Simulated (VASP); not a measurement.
```yaml
crystal:
  lattice:
    - [2.08180, -3.65896, 0.00000]
    - [2.08180, 3.65896, 0.00000]
    - [0.00000, 0.00000, 6.93112]
  atoms:
    - { symbol: Mg, position: [0.00000, 0.00000, 0.00000] }
    - { symbol: I, position: [0.33333, 0.66667, 0.24200] }
    - { symbol: I, position: [0.67830, 0.34497, 0.75800] }
```

The base run (VASP): PBE GGA, plane waves, VASP's PBE PAW potentials (set 64). Settings: 400 eV cut-off, 6×6×3 Γ-centred mesh, Gaussian smearing of 0.050 eV, potentials Mg I.

The base run took about 50 core-seconds. Costs are core time on shared hosts, one run each; read them as rough ratios.

Pressures at a finite cut-off hold a Pulay part. It is small here: with the same potentials, the pressure goes from 0.34 GPa at 400 eV to 0.35 GPa at 800 eV.

```tsv
setting	cost over the base run	electronic steps	bands	pressure (GPa)
base run	reference	12	12	0.34
ENCUT = 520	within a factor of 2	12	12	0.35
ENCUT = 520, POTCAR Mg_pv I (PBE.64 set)	within a factor of 2	12	15	0.41
ENCUT = 800	about 3 times	12	12	0.35
ENCUT = 800, POTCAR Mg_sv I (PBE.64 set)	about 4 times	13	16	0.34
```

Left out are runs that failed, have no time on record or changed the cell.

The compound is MgI2 in the 1T layered structure. The cell was not relaxed at this level, it is distorted from the ideal structure.
